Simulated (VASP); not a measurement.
Level of theory: PBEsol GGA with spin-orbit coupling, VASP's PBE PAW potentials (set 64) (plane waves; VASP 6.6.1).

A VASP calculation is set up with these files.

INCAR:
```
ALGO=Normal
EDIFF=1E-6
ENCUT=300
GGA=PS
GGA_COMPAT=.FALSE.
ISIF=2
ISMEAR=-1
LASPH=.TRUE.
LCHARG=.FALSE.
LMAXMIX=4
LNONCOLLINEAR=.TRUE.
LORBIT=11
LREAL=.FALSE.
LSORBIT=.TRUE.
LWAVE=.FALSE.
MAGMOM=0.0 0.0 0.0 0.0 0.0 0.0 0.0 0.0 0.0 0.0 0.0 0.0
NELM=100
PREC=Accurate
SIGMA=0.05
SYSTEM=SnS
```

**KPOINTS**
```
Automatic mesh
0
Gamma
6 6 6
0 0 0
```

### POSCAR
```
SnS
1.0
  2.0857150000  -6.0149030000   0.0000000000
  2.0857150000   6.0149030000   0.0000000000
  0.0000000000   0.0000000000   4.1713080000
Sn S
2 2
Cartesian
  2.0857150000  -4.4724412747   3.1284810000
  2.0857150000   4.4724412747   1.0428270000
  2.0857150000  -1.8510262492   3.1284810000
  2.0857150000   1.8510262492   1.0428270000
```

POTCAR, in this order: Sn_d S (PBE.64 set). Program: vasp_ncl.

Problem. What will the output report for the number of irreducible k-points (NKPTS), largest plane-wave count, number of space-group operations, FFT grid (NGX, NGY, NGZ)?

Solution. 
| Property | Value |
|---|---|
| number of irreducible k-points (NKPTS) | 52 |
| largest plane-wave count | 2512 |
| number of space-group operations | 8 |
| FFT grid (NGX, NGY, NGZ) | 36 × 36 × 24 |

The structure comes from a computed database's SnS entry; how it stands against other phases isn't given here. The cell was not relaxed at this level. The run is one of a series of settings (GGA_COMPAT = .FALSE., LNONCOLLINEAR = .TRUE., LSORBIT = .TRUE., MAGMOM = 0.0 0.0 0.0 0.0 0.0 0.0 0.0 0.0 0.0 0.0 0.0 0.0, program vasp_ncl against the base run), some of them coarse on purpose.
